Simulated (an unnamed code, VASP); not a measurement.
# CSO (COS): VASP beside the unnamed code

One calculation is typed for both programs; each brings its own data sets and cutoff. How far apart do they land? The structure shown is the end of the VASP relaxation below.

Main program and level: unnamed code; plane waves, with VASP 6.6.1 beside it; single point at revPBE.

### 1. The starting structure

The cell holds 3 atoms: 1 O, 1 C and 1 S. Cell: a = 11.000 Å, b = 11.500 Å, c = 15.000 Å, α = 90.0°, β = 90.0°, γ = 90.0°. Vacuum lies along a, b and c.

### 2. VASP: relaxation, revPBE

This run makes the geometry at which the two programs are then compared.

Lines of VASP's logs that name or quote its potential files are left out.

File INCAR:

```
SYSTEM = CSO
PREC = Normal
ENCUT = 400
EDIFF = 1E-05
NELM = 120
ISMEAR = 0
SIGMA = 0.01
LREAL = Auto
ALGO = Fast
GGA = RE
NBANDS = 14
LORBIT = 11
LWAVE = .FALSE.
LCHARG = .FALSE.
NCORE = 4
IBRION = 2
NSW = 40
ISIF = 2
EDIFFG = -0.03
POTIM = 0.4
MAXMIX = 40
ISYM = 0
```

File POSCAR:

```
CSO
1.0
   11.0000000000      0.0000000000      0.0000000000
    0.0000000000     11.5000000000      0.0000000000
    0.0000000000      0.0000000000     15.0000000000
O C S
1 1 1
Direct
    0.5000000000      0.5000000000      0.5949633300
    0.5000000000      0.5000000000      0.5124633300
    0.5000000000      0.5000000000      0.4050366700
```

File KPOINTS:

```
Automatic mesh
0
Gamma
1 1 1
0 0 0
```

The projector-augmented-wave data sets are O, C and S (PBE family, release 64).

Launch:

```bash
mpirun -np 4 vasp_gam
```

Numbers of over 12 decimals in the logs are rounded to 6 here.

The log of the run:

```text
[banner, memory and clock lines left out]
running    4 mpi-ranks, on    1 nodes
 distrk:  each k-point on    4 cores,    1 groups
 distr:  one band on    4 cores,    1 groups

 POSCAR found type information on POSCAR O C S
 POSCAR found :  3 types and       3 ions
|                                                                             |
|               ----> ADVICE to this user running VASP <----                  |
|                                                                             |
|     You have a (more or less) 'small supercell' and for smaller cells       |
|     it is recommended to use the reciprocal-space projection scheme!        |
|     The real-space optimization is not efficient for small cells and it     |
|     is also less accurate ...                                               |
|     Therefore, set LREAL=.FALSE. in the INCAR file.                         |
|                                                                             |

|                                                                             |
|               ----> ADVICE to this user running VASP <----                  |
|                                                                             |
|     You enforced a specific xc type in the INCAR file but a different       |
|     [... a line on the potential file left out ...]
|     I HOPE YOU KNOW WHAT YOU ARE DOING!                                     |
|                                                                             |

 LDA part: xc-table for (Slater+PW92), standard interpolation
 POSCAR, INCAR and KPOINTS ok, starting setup
 FFT: planning ... GRIDC
 FFT: planning ... GRID_SOFT
 FFT: planning ... GRID
 WAVECAR not read
 entering main loop
       N       E                     dE             d eps       ncg     rms          rms(c)
DAV:   1     0.107997810841E+03    0.10800E+03   -0.38203E+03    44   0.506E+02
DAV:   2     0.160591533373E+02   -0.91939E+02   -0.82229E+02    48   0.119E+02
DAV:   3    -0.179735900136E+02   -0.34033E+02   -0.33875E+02    48   0.756E+01
DAV:   4    -0.201095653423E+02   -0.21360E+01   -0.20436E+01    40   0.197E+01
DAV:   5    -0.201702537271E+02   -0.60688E-01   -0.59880E-01    28   0.385E+00    0.150E+01
RMM:   6    -0.193176849675E+02    0.85257E+00   -0.24426E+00    28   0.983E+00    0.816E+00
RMM:   7    -0.191882466773E+02    0.12944E+00   -0.55512E-01    28   0.454E+00    0.449E+00
RMM:   8    -0.191301968400E+02    0.58050E-01   -0.25865E-01    28   0.289E+00    0.489E-01
RMM:   9    -0.191294559605E+02    0.74088E-03   -0.35030E-02    28   0.128E+00    0.274E-01
RMM:  10    -0.191300910693E+02   -0.63511E-03   -0.70825E-03    28   0.557E-01    0.118E-01
RMM:  11    -0.191307278555E+02   -0.63679E-03   -0.13361E-03    30   0.213E-01    0.893E-02
RMM:  12    -0.191330318911E+02   -0.23040E-02   -0.10814E-03    28   0.219E-01    0.162E-01
RMM:  13    -0.191330282972E+02    0.35938E-05   -0.13467E-04    28   0.878E-02    0.395E-02
RMM:  14    -0.191336808843E+02   -0.65259E-03   -0.13122E-04    27   0.633E-02    0.399E-02
RMM:  15    -0.191341705693E+02   -0.48968E-03   -0.18959E-04    27   0.626E-02    0.302E-02
RMM:  16    -0.191344648093E+02   -0.29424E-03   -0.64683E-05    26   0.367E-02    0.129E-02
RMM:  17    -0.191344952200E+02   -0.30411E-04   -0.15005E-05    21   0.183E-02    0.830E-03
RMM:  18    -0.191345621880E+02   -0.66968E-04   -0.73105E-06    19   0.130E-02    0.657E-03
RMM:  19    -0.191346241573E+02   -0.61969E-04   -0.55450E-06    20   0.127E-02    0.232E-03
RMM:  20    -0.191346410704E+02   -0.16913E-04   -0.14757E-06    17   0.624E-03    0.177E-03
RMM:  21    -0.191346480017E+02   -0.69313E-05   -0.76120E-07    19   0.542E-03
   1 F= -.19134648E+02 E0= -.19134648E+02  d E =-.191346E+02
[... from here on, the cycles between the ionic steps are left out ...]
   2 F= -.15282081E+02 E0= -.15282081E+02  d E =0.385257E+01
   3 F= -.19229967E+02 E0= -.19229967E+02  d E =-.953195E-01
   4 F= -.19265651E+02 E0= -.19265651E+02  d E =-.131003E+00
   5 F= -.19283875E+02 E0= -.19283875E+02  d E =-.149227E+00
   6 F= -.19173583E+02 E0= -.19173583E+02  d E =0.110292E+00
   7 F= -.19337838E+02 E0= -.19337838E+02  d E =-.539631E-01
   8 F= -.19333532E+02 E0= -.19333532E+02  d E =0.430690E-02
 trial-energy change:    0.004307  1 .order    0.004309   -0.002748    0.011365
 step:   0.1445(harm=  0.1445)  dis= 0.00153  next Energy=   -19.338106 (dE=-0.267E-03)
 bond charge predicted
       N       E                     dE             d eps       ncg     rms          rms(c)
DAV:   1    -0.193381209756E+02   -0.45975E-02   -0.30035E-01    34   0.454E+00    0.232E-01
RMM:   2    -0.193380523440E+02    0.68632E-04   -0.69564E-03    28   0.651E-01    0.420E-02
RMM:   3    -0.193381467103E+02   -0.94366E-04   -0.70878E-04    28   0.219E-01    0.137E-02
RMM:   4    -0.193381715778E+02   -0.24867E-04   -0.20130E-04    29   0.980E-02    0.439E-03
RMM:   5    -0.193381751920E+02   -0.36142E-05   -0.20659E-05    23   0.339E-02
   9 F= -.19338175E+02 E0= -.19338175E+02  d E =-.336699E-03
 curvature:  -0.09 expect dE=-0.323E-05 dE for cont linesearch -0.155E-08
 trial: gam= 0.04814 g(F)=  0.375E-04 g(S)=  0.000E+00 ort = 0.892E-05 (trialstep = 0.623E+00)
 search vector abs. value=  0.486E-04
 reached required accuracy - stopping structural energy minimisation
```

OUTCAR, selected parts (step 2):

```text
ion  position               nearest neighbor table
   1  0.500  0.500  0.595-   2 1.24
   2  0.500  0.500  0.512-   1 1.24   3 1.61
   3  0.500  0.500  0.405-   2 1.61

 Found      1 irreducible k-points:

   k-points           NKPTS =      1   k-points in BZ     NKDIM =      1   number of bands    NBANDS=     14

   dimension x,y,z NGX =    54 NGY =   56 NGZ =   80
   dimension x,y,z NGXF=   108 NGYF=  112 NGZF=  160

   ENCUT  =  400.0 eV  29.40 Ry    5.42 a.u.  17.94 18.75 24.46*2*pi/ulx,y,z

   NELECT =      16.0000    total number of electrons

 k-points in reciprocal lattice and weights: Automatic mesh
   0.00000000  0.00000000  0.00000000       1.000

 average (electrostatic) potential at core
       1 -82.5811       2 -62.6394       3 -97.0108

 E-fermi :  -7.2088

 k-point     1 :       0.0000    0.0000    0.0000
  band No.  band energies     occupation
    ...
      4     -11.4196      2.00000
      5     -11.3125      2.00000
      6     -11.3117      2.00000
      7      -7.2825      2.00000
      8      -7.2822      2.00000
      9      -1.8219      0.00000
     10      -1.8212      0.00000
     11      -0.6566      0.00000
     12       0.2270      0.00000
     13       0.4171      0.00000
    ...

  Total       -0.8091167     -0.7754790     -0.6016307      0.0000009      0.0000019      0.0000039
  in kB       -0.6831876     -0.6547852     -0.5079943      0.0000007      0.0000016      0.0000033
  external PRESSURE =      -0.6153224 kB  Pullay stress =       0.0000000 kB

  energy-cutoff  :      400.00
  volume of cell :     1897.50
      direct lattice vectors                 reciprocal lattice vectors
    11.000000000  0.000000000  0.000000000     0.090909091  0.000000000  0.000000000
     0.000000000 11.500000000  0.000000000     0.000000000  0.086956522  0.000000000
     0.000000000  0.000000000 15.000000000     0.000000000  0.000000000  0.066666667

 POSITION                                       TOTAL-FORCE (eV/Angst)
 -----------------------------------------------------------------------------------
      5.50000      5.75000      8.86913         0.000003      0.000008      0.002895
      5.50000      5.75000      7.69063         0.000005      0.000008      0.020460
      5.50000      5.75000      6.12718        -0.000007     -0.000016     -0.023355
 -----------------------------------------------------------------------------------
    total drift:                               -0.000010     -0.000027      0.012476

  FREE ENERGIE OF THE ION-ELECTRON SYSTEM (eV)
  ---------------------------------------------------
  free  energy   TOTEN  =       -19.3381751920 eV

  energy  without entropy=      -19.3381751920  energy(sigma->0) =      -19.33817519

 reached required accuracy - stopping structural energy minimisation

 total charge
# of ion       s       p       d       tot
------------------------------------------
    1        1.637   3.530   0.000   5.166
    2        0.929   1.679   0.000   2.608
    3        1.359   2.414   0.000   3.774
--------------------------------------------------
tot          3.925   7.623   0.000  11.548
```

CONTCAR:

```
CSO
   1.00000000000000
    11.0000000000000000    0.0000000000000000    0.0000000000000000
     0.0000000000000000   11.5000000000000000    0.0000000000000000
     0.0000000000000000    0.0000000000000000   15.0000000000000000
  O               C               S
     1     1     1
Direct
     0.4999999837600293    0.4999999929063136    0.5912755812301030
     0.4999999864654620    0.4999999892826956    0.5127089131682819
     0.5000000297745089    0.5000000178109907    0.4084788356016180
```

### 3. The unnamed code: single point, revPBE

The unnamed code runs on its default PAW (the set named soft_2) files.

The same cell, functional, mesh and smearing now go to the unnamed code, which takes its cutoff from its data sets.

File input.yaml:

```yaml
crystal:
  lattice:
    - [11.0, 0.0, 0.0]
    - [0.0, 11.5, 0.0]
    - [0.0, 0.0, 15.0]
  atoms:
    - { symbol: O, position: [0.49999998, 0.49999999, 0.59127558] }
    - { symbol: C, position: [0.49999999, 0.49999999, 0.51270891] }
    - { symbol: S, position: [0.50000003, 0.50000002, 0.40847884] }
hamiltonian:
  xc: revpbe
  pseudopotentials: { kind: paw }
kpoints:
  mp_grid: { grid: [1, 1, 1] }
scf:
  occupations: { method: gaussian, width: 0.01 }
  n_extra_bands: 4
output:
  forces: true
  eigenvalues: true
```

Launch:

```bash
dft run input.yaml --threads 4 --pin off --max-ram 9216MiB --backend cpu --events-out ev --progress --plain --runs-dir out
```

The log of the run:

```text
scf.n_extra_bands = 4 over 8 filled bands (N_el = 16.0): the run solves 12 bands
Engine: dft, aarch64-unknown-linux-gnu
Pseudopotentials: kind: paw
Pseudopotential: O, paw, valence charge 6, recommended cutoff 420 eV (normal), O.paw
Pseudopotential: C, paw, valence charge 4, recommended cutoff 420 eV (normal), C.paw
Pseudopotential: S, paw, valence charge 6, recommended cutoff 420 eV (normal), S.paw
Functional definition: revPBE
  parameter kappa = 1.245
  parameter beta = 0.066725
  exchange = pbe_x(kappa = kappa, mu = beta*pi^2/3)
  correlation = pbe_c(beta = beta)
Crystal: 3 atoms, lattice volume = 1897.500 Å³
Basis set: ecut = 420 eV, 37133 PW (Γ), exchange–correlation on 150×160×216 points (8 copies of the dense FFT grid, shifted against one another)
Bands: 12, of which v1, the nominal top of the filled ones, is band 8 counted from 1 (7 counted from 0)
Symmetry: 4 space group operations
Space group: Pmm2 (ITA 25), of the structure as read, at distance tolerance 1.2e-4 Å
k-points: 1
Non-local potential: O, projectors of the file, l = 0: 2, l = 1: 2, l = 2: 1
Non-local potential: C, projectors of the file, l = 0: 2, l = 1: 2, l = 2: 1
Non-local potential: S, projectors of the file, l = 0: 2, l = 1: 2, l = 2: 2
PAW form: soft (Blöchl's): semilocal exchange-correlation on the pseudo side does not see the compensation charge
PAW frozen core: O, regenerated for the run's functional, and the local potential with it (the file was generated under x = pbe(κ = 0.804, μ = 0.219515), c = pbe(β = 0.066725))
PAW frozen core: C, regenerated for the run's functional, and the local potential with it (the file was generated under x = pbe(κ = 0.804, μ = 0.219515), c = pbe(β = 0.066725))
PAW frozen core: S, regenerated for the run's functional, and the local potential with it (the file was generated under x = pbe(κ = 0.804, μ = 0.219515), c = pbe(β = 0.066725))
PAW one-centre angular grid: O, 110 points (default); XC on 64 Gauss nodes
PAW one-centre angular grid: C, 110 points (default); XC on 64 Gauss nodes
PAW one-centre angular grid: S, 110 points (default); XC on 64 Gauss nodes
Initial density: superposition of atomic densities (neutral atoms: chi_scale 0, normalization atom), corrected by the library's trained network
Initial wavefunctions: pseudopotential atomic-orbital guess
Functional: x = revpbe(κ = 1.245, μ = 0.219515), c = pbe(β = 0.066725)
SCF iter   1: F=—  HF=-1724.681480 eV  |F-HF|=—  |Δ(HF+E_count)|=         —  Δρ=1.48e-3  dr2=6.89e-2  ethr=1.77e-3  ⟨swp⟩=11.0  Hψ=96  notcnv=0
preconditioner: auto → Resta (q_TF=auto, 1.231 Å⁻¹)  ε∞=1.1  [insulator: Δε(μ)=5.552 eV  Ē_g=9.290 eV  σ=0.010 eV  W_gap=1.00  n_scr=56 (ndim 8)  ℏωp=3.0 eV  f_vac=0.927  D(μ)=0.00/eV (n_scr^D=0)  ε∞_Penn≈1.1  vacuum switching on, ρ_ref=6.3e-3 e/Å³]
SCF iter   2: F=—  HF=-1724.679033 eV  |F-HF|=—  |Δ(HF+E_count)|=   2.45e-3  Δρ=1.23e-3  dr2=4.93e-2  ethr=4.31e-4  ⟨swp⟩=5.0  Hψ=38  notcnv=0
SCF iter   3: F=—  HF=-1724.668311 eV  |F-HF|=—  |Δ(HF+E_count)|=   1.07e-2  Δρ=2.64e-4  dr2=8.01e-4  ethr=3.08e-4  ⟨swp⟩=2.0  Hψ=22  notcnv=0
SCF iter   4: F=—  HF=-1724.669646 eV  |F-HF|=—  |Δ(HF+E_count)|=   1.33e-3  Δρ=1.47e-4  dr2=5.00e-4  ethr=5.01e-6  ⟨swp⟩=6.0  Hψ=29  notcnv=0
SCF iter   5: F=—  HF=-1724.670136 eV  |F-HF|=—  |Δ(HF+E_count)|=   4.90e-4  Δρ=3.64e-5  dr2=3.18e-5  ethr=3.12e-6  ⟨swp⟩=7.0  Hψ=28  notcnv=0
SCF iter   6: F=—  HF=-1724.670178 eV  |F-HF|=—  |Δ(HF+E_count)|=   4.19e-5  Δρ=1.18e-5  dr2=2.64e-6  ethr=1.99e-7  ⟨swp⟩=3.0  Hψ=24  notcnv=0
SCF iter   7: F=—  HF=-1724.670186 eV  |F-HF|=—  |Δ(HF+E_count)|=   8.51e-6  Δρ=3.84e-6  dr2=2.35e-7  ethr=1.65e-8  ⟨swp⟩=3.0  Hψ=26  notcnv=0
SCF iter   8: F=-1724.670187 eV  HF=-1724.670187 eV  |F-HF|=2.06e-9  |Δ(HF+E_count)|=   9.97e-7  Δρ=4.48e-7  dr2=1.96e-9  ethr=6.25e-10  ⟨swp⟩=16.0  Hψ=81  notcnv=0
SCF 1 converged in 8 iterations: F = -1724.670187 eV  dr2 = 1.96e-9
  greatest PAW one-centre occupation: 0.887 electrons in one spin orbital (limit 2), on the O atom at site 0 (counted from 0), in its partial waves of l = 0
SCF converged after 8 iterations
Free energy (F): -1724.670187 eV
Harris-Foulkes:  -1724.670187 eV  (|F-HF|=2.06e-9)
Internal energy: -1724.670187 eV  (E = F + TS)
E sigma→0 (E₀):  -1724.670187 eV
Fermi energy:    -4.506422 eV
--- Per-component energies (eV) ---
  E_band       = -220.049629
  E_kinetic    = 364.466394
  E_local      = -2414.296756  (includes V_loc(G=0)·N_el)
  E_nonlocal   = 103.798136
  E_hartree    = 1003.728787
  E_xc         = -215.505631
  E_vxc        = -235.283109  (∫ρ·V_xc dr)
  E_paw        = -861.577514  (= ΣΔE_a)
  E_vpaw       = -46.194399  (= ΣTr[D̂ρ^β])
  E_aug_tail   = 0.002409  (compensation charges beyond the density's cutoff)
  E_ewald      = 294.768643
  E_core_change = -0.054656  (= ΣΔE_core)
  E_smearing   = -0.000000  (= −TS)
  E_closure    = 0.000000  (closes the sum)
  Σ components = -1724.670187   (vs F -1724.670187, Δ=0.00e0)
--- Forces (eV/Å), atoms counted from 1 ---
  atom   1  O      0.00000000     0.00000000    -0.64761933
  atom   2  C      0.00000000     0.00000000     0.99164789
  atom   3  S      0.00000000     0.00000000    -0.34403571
  max |Σ_I F_I| component: 7.16e-6 eV/Å
--- Band table (eV) ---
  k-point 0: bands = [... 4 lower, -11.2504, -11.2504, -7.2354, -7.2354, -1.7774, -1.7772, -0.6146, 0.2647]
```

Wall time 2.7 s (4 threads of Arm Neoverse V1, shared host); peak memory 0.95 GiB.

In the SCF lines HF is the Harris–Foulkes energy and dr2 the Hartree energy of the density residual, in eV; the loop may stop once dr2 is under the threshold and the program's other checks hold. Hψ counts applications of the Hamiltonian.

### 4. Differences

Known differences besides the potentials themselves: the cutoff is 420 eV in the unnamed code and 400 eV in VASP (PREC = Normal, projectors in real space); the unnamed code makes its cores anew for this functional, VASP keeps those of its PBE data sets; VASP leaves aspherical gradient terms in its spheres out (LASPH is not set), the unnamed code keeps them. Total energies have different zeros and are not compared.

Compared:

```
              quantity  unnamed  VASP  difference
gap on the k mesh (eV)   5.458  5.460      -0.002
```

At this near-relaxed geometry the largest component of a force difference is 971 meV/Å.

### 5. Further runs

Further runs change the set-up of one program: the unnamed code's method, potentials or start, or VASP's data sets, cutoff or form of LDA. The table gives the unnamed code less VASP for each quantity, since a change that brings one quantity closer may part another.

```
                                        run  r.m.s. force difference (meV/Å)  gap on the k mesh (eV)
                                   as above                              404                 -0.0023
                       cores kept as stored                              403                 -0.0028
   unnamed's larger PAW set (cutoff 900 eV)                              402                  0.0014
norm-conserving potentials (cutoff 1240 eV)                              471                  -0.019
```

Wall times of the further runs, in the table's order: the unnamed code 2.7 s, the unnamed code 11 s and the unnamed code 14 s, on 4 threads of Arm Neoverse V1, shared host.

### 6. Outcome

- r.m.s. force difference (single point, revPBE): 404 meV/Å

In words: The r.m.s. force difference is 404 meV/Å (single point, revPBE), beyond the 12 meV/Å picked in this series as the mark of a large difference. Single point, revPBE, the unnamed code's larger PAW set (cutoff 900 eV): the difference in gap on the k mesh goes from -0.0023 to 0.0014 eV. Single point, revPBE, norm-conserving potentials (cutoff 1240 eV): the difference in gap on the k mesh goes from -0.0023 to -0.019 eV. Such differences can come from data sets, numerical settings and the points named under the comparisons, not from the functional's error against experiment.

[Lines on the potential files, build, host, timing and source positions are cut from VASP's logs without a mark.]

[Logs are printed without paths, hosts, clocks, repeated set-up lines and the standing remarks that a program may print on its own settings, such as how far it seeks lower states.]

[Hosts, paths, dates, database ids (printed as entryN), source tags and the programs' standing remarks are cut or masked in the printed files.]
